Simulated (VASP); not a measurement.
# GePd (Pm-3m) in VASP: notebook, part 2 of 2

VASP 6.6.1. Earlier steps stand in the parts before.

## 4. Single point, PBE

This run uses another cell than the first one, of 15.95 Å³/atom.

The input, INCAR:

```
PREC     = Accurate       # precision mode
ENCUT    = 500            # plane-wave cutoff, eV
EDIFF    = 1E-6           # SCF threshold, eV
ISMEAR   = -1             # smearing method
SIGMA    = 0.03           # smearing width, eV
LREAL    = F              # projectors in reciprocal space
LASPH    = T              # aspherical terms in the spheres
NELM     = 120            # most SCF steps
ALGO     = Normal         # electronic algorithm
ISIF     = 2              # what is computed and relaxed
LWAVE    = F              # write WAVECAR
LCHARG   = F              # write CHGCAR
GGA      = PE             # functional
NBANDS   = 19             # bands
GGA_COMPAT= F
```

The input, KPOINTS:

```
regular mesh
0
Gamma
  5 5 5
```

The input, POSCAR:

```
GePd
1.0
    3.1716700000      0.0000000000      0.0000000000
    0.0000000000      3.1716700000      0.0000000000
    0.0000000000      0.0000000000      3.1716700000
Ge Pd
1 1
Direct
    0.0000000000      0.0000000000      0.0000000000
    0.5000000000      0.5000000000      0.5000000000
```

Potentials or basis: VASP PAW PBE potentials, release 64 (Ge_d, Pd).

Launch:

```console
$ cat potpaw_PBE.64/Ge_d/POTCAR potpaw_PBE.64/Pd/POTCAR > POTCAR
$ mpirun -np 1 vasp_std > vasp.out
```

OUTCAR:

```text
PREC = Accurate
   ENCUT = 500
   EDIFF = 1E-6
   ISMEAR = -1
   LREAL = F
   LASPH = T
   NELM = 120
   ISIF = 2
   GGA = PE

 ion  position               nearest neighbor table
   1  0.000  0.000  0.000-   2 2.75   2 2.75   2 2.75   2 2.75   2 2.75   2 2.75   2 2.75   2 2.75

   2  0.500  0.500  0.500-   1 2.75   1 2.75   1 2.75   1 2.75   1 2.75   1 2.75   1 2.75   1 2.75

  LATTYP: Found a simple cubic cell.
 ALAT       =     3.1716700000

  Lattice vectors:

 A1 = (   3.1716700000,   0.0000000000,   0.0000000000)
 A2 = (   0.0000000000,   3.1716700000,   0.0000000000)
 A3 = (   0.0000000000,   0.0000000000,   3.1716700000)

Analysis of symmetry for initial positions (statically):
=====================================================================
 Subroutine PRICEL returns:
 Original cell was already a primitive cell.

 Routine SETGRP: Setting up the symmetry group for a
 simple cubic supercell.

 Subroutine GETGRP returns: Found 48 space group operations
 (whereof 48 operations were pure point group operations)
 out of a pool of 48 trial point group operations.

The static configuration has the point symmetry O_h .

Analysis of symmetry for dynamics (positions and initial velocities):
=====================================================================
 Subroutine PRICEL returns:
 Original cell was already a primitive cell.

 Routine SETGRP: Setting up the symmetry group for a
 simple cubic supercell.

 Subroutine GETGRP returns: Found 48 space group operations
 (whereof 48 operations were pure point group operations)
 out of a pool of 48 trial point group operations.

The dynamic configuration has the point symmetry O_h .

 Subroutine INISYM returns: Found 48 space group operations
 (whereof 48 operations are pure point group operations),
 and found     1 'primitive' translations

----------------------------------------------------------------------------------------

                                     Primitive cell

  volume of cell :      31.9054

  direct lattice vectors                    reciprocal lattice vectors
     3.171670000  0.000000000  0.000000000     0.315291313  0.000000000  0.000000000
     0.000000000  3.171670000  0.000000000     0.000000000  0.315291313  0.000000000
     0.000000000  0.000000000  3.171670000     0.000000000  0.000000000  0.315291313

  length of vectors
     3.171670000  3.171670000  3.171670000     0.315291313  0.315291313  0.315291313

  position of ions in fractional coordinates (direct lattice)
     0.000000000  0.000000000  0.000000000
     0.500000000  0.500000000  0.500000000

  ion indices of the primitive-cell ions
   primitive index   ion index
                 1           1
                 2           2

----------------------------------------------------------------------------------------

 KPOINTS: regular mesh

Automatic generation of k-mesh.
 Grid dimensions read from file:
 generate k-points for:    5    5    5

 Generating k-lattice:

  Cartesian coordinates                     Fractional coordinates (reciprocal lattice)
     0.063058263  0.000000000  0.000000000     0.200000000  0.000000000  0.000000000
     0.000000000  0.063058263  0.000000000     0.000000000  0.200000000  0.000000000
     0.000000000  0.000000000  0.063058263     0.000000000  0.000000000  0.200000000

  Length of vectors
     0.063058263  0.063058263  0.063058263

  Shift w.r.t. Gamma in fractional coordinates (k-lattice)
     0.000000000  0.000000000  0.000000000

 Subroutine IBZKPT returns following result:
 ===========================================

 Found     10 irreducible k-points:

 Following reciprocal coordinates:
            Coordinates               Weight
  0.000000  0.000000  0.000000      1.000000
  0.200000  0.000000  0.000000      6.000000
  0.400000  0.000000  0.000000      6.000000
  0.200000  0.200000  0.000000     12.000000
  0.400000  0.200000  0.000000     24.000000
  0.400000  0.400000  0.000000     12.000000
  0.200000  0.200000  0.200000      8.000000
  0.400000  0.200000  0.200000     24.000000
  0.400000  0.400000  0.200000     24.000000
  0.400000  0.400000  0.400000      8.000000
   k-points           NKPTS =     10   k-points in BZ     NKDIM =     10   number of bands    NBANDS=     19
   number of dos      NEDOS =    301   number of ions     NIONS =      2
   total plane-waves  NPLWV =  13824
   dimension x,y,z NGX =    24 NGY =   24 NGZ =   24
   dimension x,y,z NGXF=    48 NGYF=   48 NGZF=   48
   ions per type =               1   1
   NGX,Y,Z   is equivalent  to a cutoff of  12.58, 12.58, 12.58 a.u.
   NGXF,Y,Z  is equivalent  to a cutoff of  25.16, 25.16, 25.16 a.u.
 SYSTEM =  unknown system
   PREC   = accura    normal or accurate (medium, high low for compatibility)
   ISTART =      0    job   : 0-new  1-cont  2-samecut
   ICHARG =      2    charge: 1-file 2-atom 10-const
   ISPIN  =      1    spin polarized calculation?
   LNONCOLLINEAR =      F non collinear calculations
   LSORBIT =      F    spin-orbit coupling
   LASPH  =      T    aspherical Exc in radial PAW
   ENCUT  =  500.0 eV  36.75 Ry    6.06 a.u.   5.78  5.78  5.78*2*pi/ulx,y,z
   NELM   =    120;   NELMIN=  2; NELMDL= -5     # of ELM steps
   EDIFF  = 0.1E-05   stopping-criterion for ELM
   LREAL  =      F    real-space projection
   EDIFFG = 0.1E-04   stopping-criterion for IOM
   NSW    =      0    number of steps for IOM
   IBRION =     -1    ionic relax: 0-MD 1-quasi-New 2-CG
   NFREE  =      0    steps in history (QN), initial steepest desc. (CG)
   ISIF   =      2    stress and relaxation
   ISYM   =      2    0-nonsym 1-usesym 2-fastsym
   POTIM  = 0.5000    time-step for ionic-motion
   TEBEG  =    0.0;   TEEND  =   0.0 temperature during run
   PSTRESS=    0.0 pullay stress
   NELECT =      24.0000    total number of electrons
   NUPDOWN=      -1.0000    fix difference up-down
   EMIN   =  10.00;   EMAX   =-10.00  energy-range for DOS
   EFERMI =   0.00;   METHOD = LEGACY
   ISMEAR =    -1;   SIGMA  =   0.03  broadening in eV -4-tet -1-fermi 0-gaus
   EFERMI_NEDOS =   21; number of points for ismear=-14 and -15
   IALGO  =     38    algorithm
   IMIX   =      4    mixing-type and parameters
     AMIX     =   0.40;   BMIX     =  1.00
     AMIX_MAG =   1.60;   BMIX_MAG =  1.00
  volume/ion in A,a.u.               =      15.95       107.65
  Fermi-wavevector in a.u.,A,eV,Ry     =   1.488872  2.813559 30.160561  2.216739
  Thomas-Fermi vector in A             =   2.601852
   LORBIT       =      0    0 simple, 1 ext, 2 COOP (PROOUT), +10 PAW based schemes
   GGA     = PE    functional components
   LHFCALC =     F    Hartree Fock is set to
   AEXX    =    0.0000 exact exchange contribution
   IVDW    =     0    specifies the selected vdW correction
   LEPSILON=     F    determine dielectric tensor
   LRPA    =     F    only Hartree local field effects (RPA)
 non-spin polarized calculation
  energy-cutoff  :      500.00
  volume of cell :       31.91
 maximum number of plane-waves:       816
 NGX is ok and might be reduce to    24
   NGX = 11   NGY = 11   NGZ = 11

 number of electron      24.0000005 magnetization

 Free energy of the ion-electron system (eV)
  ---------------------------------------------------
  ext. energy  EPLUGINS =         0.00000000
  ---------------------------------------------------
  free energy    TOTEN  =       -10.27371144 eV

  energy without entropy =      -10.27091395  energy(sigma->0) =      -10.27231269

 E-fermi :   8.8336     XC(G=0): -12.4369

 val. band max:        8.8258435823   @ k =   0.2000   0.0000   0.0000
 cond. band min:       9.0724209469   @ k =   0.4000   0.4000   0.0000
 fundamental gap:      0.2465773645
 Fermi energy:         8.8335678589

 k-point     1 :       0.0000    0.0000    0.0000
  band No.  band energies     occupation
      1     -15.8169      2.00000
      2     -15.8169      2.00000
      3     -15.7659      2.00000
      4     -15.7659      2.00000
      5     -15.7659      2.00000
      6      -2.9996      2.00000
[... 11 lines left out ...]
     18      27.1603      0.00000
     19      27.1603      0.00000
[... 177 lines left out ...]
 k-point    10 :       0.4000    0.4000    0.4000
  band No.  band energies     occupation
      1     -15.7971      2.00000
      2     -15.7952      2.00000
      3     -15.7952      2.00000
      4     -15.7391      2.00000
      5     -15.7391      2.00000
      6       1.7607      2.00000
[... 11 lines left out ...]
     18      18.7538      0.00000
     19      30.5698      0.00000

------------------------ aborting loop because EDIFF is reached ----------------------------------------

  FORCE on cell =-STRESS in cart. coord.  units (eV):
  Direction    XX          YY          ZZ          XY          YZ          ZX
  --------------------------------------------------------------------------------------
  -------------------------------------------------------------------------------------
  Total       -0.2966886     -0.2966886     -0.2966886     -0.0000000      0.0000000      0.0000000
  in kB      -14.8986705    -14.8986705    -14.8986705     -0.0000000      0.0000000      0.0000000
  external PRESSURE =     -14.8986705 kB  Pullay stress =       0.0000000 kB

 VOLUME and BASIS-vectors are now :
 -----------------------------------------------------------------------------
  energy-cutoff  :      500.00
  volume of cell :       31.91
      direct lattice vectors                 reciprocal lattice vectors
     3.171670000  0.000000000  0.000000000     0.315291313  0.000000000  0.000000000
     0.000000000  3.171670000  0.000000000     0.000000000  0.315291313  0.000000000
     0.000000000  0.000000000  3.171670000     0.000000000  0.000000000  0.315291313

 POSITION                                       TOTAL-FORCE (eV/Angst)
 -----------------------------------------------------------------------------------
      0.00000      0.00000      0.00000         0.000000      0.000000      0.000000
      1.58584      1.58584      1.58584         0.000000      0.000000      0.000000
 -----------------------------------------------------------------------------------
    total drift:                                0.000000      0.000000     -0.000000

  FREE ENERGIE OF THE ION-ELECTRON SYSTEM (eV)
  ---------------------------------------------------
  free  energy   TOTEN  =       -10.2737114352 eV

  energy  without entropy=      -10.2709139537  energy(sigma->0) =      -10.27231269
```

Wall time 13 s (1 thread of AMD EPYC 7R43 (Zen 3), shared host); peak memory 0.1 GiB.

Results:

```yaml
Free_energy: -10.2737 eV
Pressure: -1.5 GPa
Band_gap_on_the_k_mesh: zero (bands 12 and 13 overlap by 2.70 eV)
```

Caveat: the k points lie up to 0.40 Å⁻¹ apart, too coarse for converged energies and pressures of a metal.

## 5. Overview

```tsv
cell	k mesh	smearing	gap on the mesh (eV)	pressure (GPa)
a = 3.213 Å, 2 atoms	8 × 8 × 8	fermi-dirac 0.05 eV	none	-4.1
a = 3.234 Å, 2 atoms	8 × 8 × 8	fermi-dirac 0.05 eV	none	-6.0
a = 3.172 Å, 2 atoms	5 × 5 × 5	fermi-dirac 0.03 eV	none	-1.5
```

Alike in all rows: task single point; level PBE; potentials or basis VASP PAW PBE potentials, release 64 (Ge_d, Pd); no spin polarisation; cutoff (eV) 500.

Caveats: some runs use coarse meshes; the cell stands under tension (at least some runs).

Total energies depend on the potentials used, so only differences within one code and one set of settings carry meaning.
